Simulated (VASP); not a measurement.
# TaPdO3 (Pm-3m) in VASP: further runs

Runs on TaPdO3. Level: PBEsol. Tasks: single point, relaxation of cell and atoms.

All numbers are computed with VASP 6.6.1; they aren't measurements. Logs are shortened: lines on timing, memory, paths and dates and some standing lists are left out, and cuts for length are marked.

## Step 1: The cell of the first run

Symmetry: Pm-3m, No. 221, cubic system. The conventional cell has a = 3.869 Å, b = 3.869 Å, c = 3.869 Å, α = 90.00°, β = 90.00°, γ = 90.00°. Within 3.6 Å of Ta (site symmetry m-3m) lie 12 O at 2.74 Å and 8 Pd at 3.35 Å. Within 2.6 Å of Pd (site symmetry m-3m) lie 6 O at 1.93 Å. O (site symmetry 4/mmm) has 2 Pd at 1.93 Å within 2.6 Å.

## Step 2: Single point, PBEsol

File INCAR:

```
PREC     = Accurate       # precision mode
ENCUT    = 520            # plane-wave cutoff, eV
EDIFF    = 1E-7           # SCF threshold, eV
ISMEAR   = 1              # smearing method
SIGMA    = 0.02           # smearing width, eV
LREAL    = False          # projectors in reciprocal space
LASPH    = True           # aspherical terms in the spheres
NELM     = 100            # most SCF steps
ALGO     = Normal         # electronic algorithm
ISIF     = 2              # what is computed and relaxed
LWAVE    = False          # write WAVECAR
LCHARG   = True           # write CHGCAR
GGA      = PS             # functional
LELF     = True           # ELF
LVHAR    = True         
NBANDS   = 28             # bands
```

File KPOINTS:

```
regular mesh
0
Gamma
  5 5 5
```

File POSCAR:

```
TaPdO3
1.0
    3.8686891736      0.0000000000      0.0000000000
    0.0000000000      3.8686891736      0.0000000000
    0.0000000000      0.0000000000      3.8686891736
Ta Pd O
1 1 3
Direct
    0.0000000000      0.0000000000      0.0000000000
    0.5000000000      0.5000000000      0.5000000000
    0.5000000000      0.5000000000      0.0000000000
    0.0000000000      0.5000000000      0.5000000000
    0.5000000000      0.0000000000      0.5000000000
```

Potentials or basis: VASP PAW PBE potentials, release 64 (Ta_pv, Pd, O).

Command:

```sh
$ cat potpaw_PBE.64/Ta_pv/POTCAR potpaw_PBE.64/Pd/POTCAR potpaw_PBE.64/O/POTCAR > POTCAR
$ mpirun -np 1 vasp_std > vasp.out
```

OUTCAR:

```text
PREC = Accurate
   ENCUT = 520
   EDIFF = 1E-7
   ISMEAR = 1
   LREAL = False
   LASPH = True
   NELM = 100
   ISIF = 2
   GGA = PS

 ion  position               nearest neighbor table
   1  0.000  0.000  0.000-   3 2.74   4 2.74   5 2.74   4 2.74   5 2.74   3 2.74   4 2.74   4 2.74
                             3 2.74   5 2.74   5 2.74   3 2.74   2 3.35   2 3.35   2 3.35   2 3.35
   2  0.500  0.500  0.500-   3 1.93   4 1.93   5 1.93   3 1.93   5 1.93   4 1.93   1 3.35   1 3.35
                             1 3.35   1 3.35   1 3.35   1 3.35   1 3.35   1 3.35
   3  0.500  0.500  0.000-   2 1.93   2 1.93   1 2.74   1 2.74   1 2.74   1 2.74
   4  0.000  0.500  0.500-   2 1.93   2 1.93   1 2.74   1 2.74   1 2.74   1 2.74
   5  0.500  0.000  0.500-   2 1.93   2 1.93   1 2.74   1 2.74   1 2.74   1 2.74

  LATTYP: Found a simple cubic cell.
 ALAT       =     3.8686891736

  Lattice vectors:

 A1 = (   3.8686891736,   0.0000000000,   0.0000000000)
 A2 = (   0.0000000000,   3.8686891736,   0.0000000000)
 A3 = (   0.0000000000,   0.0000000000,   3.8686891736)

Analysis of symmetry for initial positions (statically):
=====================================================================
 Subroutine PRICEL returns:
 Original cell was already a primitive cell.

 Routine SETGRP: Setting up the symmetry group for a
 simple cubic supercell.

 Subroutine GETGRP returns: Found 48 space group operations
 (whereof 48 operations were pure point group operations)
 out of a pool of 48 trial point group operations.

The static configuration has the point symmetry O_h .

Analysis of symmetry for dynamics (positions and initial velocities):
=====================================================================
 Subroutine PRICEL returns:
 Original cell was already a primitive cell.

 Routine SETGRP: Setting up the symmetry group for a
 simple cubic supercell.

 Subroutine GETGRP returns: Found 48 space group operations
 (whereof 48 operations were pure point group operations)
 out of a pool of 48 trial point group operations.

The dynamic configuration has the point symmetry O_h .

 Subroutine INISYM returns: Found 48 space group operations
 (whereof 48 operations are pure point group operations),
 and found     1 'primitive' translations

----------------------------------------------------------------------------------------

                                     Primitive cell

[... 81 lines left out ...]
   EDIFF  = 0.1E-06   stopping-criterion for ELM
   LREAL  =      F    real-space projection
   EDIFFG = 0.1E-05   stopping-criterion for IOM
   NSW    =      0    number of steps for IOM
   IBRION =     -1    ionic relax: 0-MD 1-quasi-New 2-CG
   NFREE  =      0    steps in history (QN), initial steepest desc. (CG)
   ISIF   =      2    stress and relaxation
   ISYM   =      2    0-nonsym 1-usesym 2-fastsym
   POTIM  = 0.5000    time-step for ionic-motion
   TEBEG  =    0.0;   TEEND  =   0.0 temperature during run
   PSTRESS=    0.0 pullay stress
   NELECT =      39.0000    total number of electrons
   NUPDOWN=      -1.0000    fix difference up-down
   EMIN   =  10.00;   EMAX   =-10.00  energy-range for DOS
   EFERMI =   0.00;   METHOD = LEGACY
   ISMEAR =     1;   SIGMA  =   0.02  broadening in eV -4-tet -1-fermi 0-gaus
   EFERMI_NEDOS =   21; number of points for ismear=-14 and -15
   IALGO  =     38    algorithm
   IMIX   =      4    mixing-type and parameters
     AMIX     =   0.40;   BMIX     =  1.00
     AMIX_MAG =   1.60;   BMIX_MAG =  1.00
  volume/ion in A,a.u.               =      11.58        78.15
  Fermi-wavevector in a.u.,A,eV,Ry     =   1.435046  2.711844 28.019258  2.059357
  Thomas-Fermi vector in A             =   2.554388
   LORBIT       =      0    0 simple, 1 ext, 2 COOP (PROOUT), +10 PAW based schemes
   GGA     = PS    functional components
   LHFCALC =     F    Hartree Fock is set to
   AEXX    =    0.0000 exact exchange contribution
   IVDW    =     0    specifies the selected vdW correction
   LEPSILON=     F    determine dielectric tensor
   LRPA    =     F    only Hartree local field effects (RPA)
 non-spin polarized calculation
 Methfessel and Paxton  Order N= 1 SIGMA  =   0.02
  energy-cutoff  :      520.00
  volume of cell :       57.90
 maximum number of plane-waves:      1574
 NGX is ok and might be reduce to    30
   NGX = 15   NGY = 15   NGZ = 15

 number of electron      39.0000022 magnetization

 Free energy of the ion-electron system (eV)
  ---------------------------------------------------
  ext. energy  EPLUGINS =         0.00000000
  ---------------------------------------------------
  free energy    TOTEN  =       -33.84712940 eV

  energy without entropy =      -33.84747929  energy(sigma->0) =      -33.84724603

 E-fermi :   7.3644     XC(G=0): -12.3512

 val. band max:        7.3542088453   @ k =   0.4000   0.4000   0.4000
 cond. band min:       7.3923322017   @ k =   0.4000   0.2000   0.2000
 fundamental gap:      0.0381233563
 Fermi energy:         7.3644072286

 k-point     1 :       0.0000    0.0000    0.0000
  band No.  band energies     occupation
      1     -29.4332      2.00000
      2     -29.4332      2.00000
      3     -29.4332      2.00000
      4     -13.6959      2.00000
      5     -12.4142      2.00000
      6     -12.4142      2.00000
[... 299 lines left out ...]
     27      15.0875      0.00000
     28      15.7919      0.00000

------------------------ aborting loop because EDIFF is reached ----------------------------------------

  FORCE on cell =-STRESS in cart. coord.  units (eV):
  Direction    XX          YY          ZZ          XY          YZ          ZX
  --------------------------------------------------------------------------------------
  -------------------------------------------------------------------------------------
  Total        0.0640705      0.0640705      0.0640705      0.0000000      0.0000000     -0.0000000
  in kB        1.7728700      1.7728700      1.7728700      0.0000000      0.0000000     -0.0000000
  external PRESSURE =       1.7728700 kB  Pullay stress =       0.0000000 kB

 VOLUME and BASIS-vectors are now :
 -----------------------------------------------------------------------------
  energy-cutoff  :      520.00
  volume of cell :       57.90
      direct lattice vectors                 reciprocal lattice vectors
     3.868689174  0.000000000  0.000000000     0.258485486  0.000000000  0.000000000
     0.000000000  3.868689174  0.000000000     0.000000000  0.258485486  0.000000000
     0.000000000  0.000000000  3.868689174     0.000000000  0.000000000  0.258485486

 POSITION                                       TOTAL-FORCE (eV/Angst)
 -----------------------------------------------------------------------------------
      0.00000      0.00000      0.00000         0.000000      0.000000      0.000000
      1.93434      1.93434      1.93434         0.000000      0.000000      0.000000
      1.93434      1.93434      0.00000         0.000000      0.000000      0.000000
      0.00000      1.93434      1.93434         0.000000      0.000000      0.000000
      1.93434      0.00000      1.93434         0.000000      0.000000      0.000000
 -----------------------------------------------------------------------------------
    total drift:                                0.000000      0.000000     -0.000000

  FREE ENERGIE OF THE ION-ELECTRON SYSTEM (eV)
  ---------------------------------------------------
  free  energy   TOTEN  =       -33.8471293973 eV

  energy  without entropy=      -33.8474792888  energy(sigma->0) =      -33.84724603
```

stdout:

```text
POSCAR found type information on POSCAR TaPdO
 POSCAR found :  3 types and       5 ions
 scaLAPACK will be used
 -----------------------------------------------------------------------------
|                                                                             |
|                                                                             |
|     You enforced a specific xc type in the INCAR file but a different       |
|     I HOPE YOU KNOW WHAT YOU ARE DOING!                                     |
|                                                                             |
 -----------------------------------------------------------------------------

 LDA part: xc-table for (Slater+PW92), standard interpolation
 POSCAR, INCAR and KPOINTS ok, starting setup
 FFT: planning ... GRIDC
 FFT: planning ... GRID_SOFT
 FFT: planning ... GRID
 WAVECAR not read
 entering main loop
```

Wall time 11 s (1 thread of Intel Xeon 6975P-C (Granite Rapids), shared host); peak memory 0.17 GiB.

What came out:

- Free energy: -33.8471 eV
- Pressure: 0.2 GPa

Caveat: the PAW data sets were made with another functional, which shifts forces and pressure a little; spin-orbit coupling is left out, which moves the levels of the heavy elements; an odd number of electrons without spin polarisation forces a metal; a magnetic or distorted state may lie lower.

## Step 3: Relaxation of cell and atoms, PBEsol

This run uses another cell than the first one, of 12.42 Å³/atom, 1.072 times its volume.

File INCAR:

```
SYSTEM = TaPdO3
PREC = Accurate
ENCUT = 600
EDIFF = 1E-7
ISMEAR = 1
SIGMA = 0.02
LREAL = .FALSE.
LASPH = .TRUE.
NELM = 60
ALGO = Normal
ISIF = 3
LWAVE = .FALSE.
LCHARG = .FALSE.
GGA = PS
IBRION = 2
NSW = 80
EDIFFG = -0.03
```

File KPOINTS:

```
Automatic mesh
0
G
  5 5 5
  0 0 0
```

POSCAR, as its differences from that of step 2:

```diff
@@ -2,5 +2,5 @@
 1.0
-    3.8686891736      0.0000000000      0.0000000000
-    0.0000000000      3.8686891736      0.0000000000
-    0.0000000000      0.0000000000      3.8686891736
+    3.9600000000      0.0000000000      0.0000000000
+    0.0000000000      3.9600000000      0.0000000000
+    0.0000000000      0.0000000000      3.9600000000
 Ta Pd O
```

Potentials or basis: VASP PAW PBE potentials, release 64 (Ta_pv, Pd, O).

Command:

```sh
$ cat potpaw_PBE.64/Ta_pv/POTCAR potpaw_PBE.64/Pd/POTCAR potpaw_PBE.64/O/POTCAR > POTCAR
$ mpirun -np 1 vasp_std > vasp.out
```

It took 29 s on 1 thread of Intel Xeon 6975P-C (Granite Rapids), shared host; peak memory 0.2 GiB.

The run converged. Its results:

* Free energy: -33.8621 eV
* Relaxed volume: 11.59 Å³/atom
* Relaxed cell: a = 3.870 Å, b = 3.870 Å, c = 3.870 Å, α = 90.00°, β = 90.00°, γ = 90.00°
* Space group after relaxing (to 0.05 Å): Pm-3m (No. 221)
* Energy gained by relaxing: 35.8 meV/atom
* Ionic steps: 3
* Pressure after relaxing: -0.2 GPa

Step by step:
| step | energy change (eV) | largest force (eV/Å) | pressure (GPa) | volume (Å³) |
| --- | --- | --- | --- | --- |
| 1 | 0.0000 | 0.0000 | -12.82 | 62.10 |
| 2 | 0.0643 | 0.0000 | 19.27 | 53.59 |
| 3 | -0.1792 | 0.0000 | -0.23 | 57.97 |

Final structure:
```
Ta Pd O
1.0
     3.87011    0.00000    0.00000
     0.00000    3.87011    0.00000
     0.00000    0.00000    3.87011
Ta Pd O
1 1 3
Direct
  0.00000 0.00000 0.00000
  0.50000 0.50000 0.50000
  0.50000 0.50000 0.00000
  0.00000 0.50000 0.50000
  0.50000 0.00000 0.50000
```

Levels at points of the mesh, in eV from the Fermi level:
| k point | band 19 | band 20 | band 21 | band 22 | band 23 |
| --- | --- | --- | --- | --- | --- |
| (0.00, 0.00, 0.00) | -2.35 | -2.35 | -1.38 | -1.38 | -1.12 |

Caveat: the bands computed are all filled at some k points, so no gap is given; the PAW data sets were made with another functional, which shifts forces and pressure a little; spin-orbit coupling is left out, which moves the levels of the heavy elements.
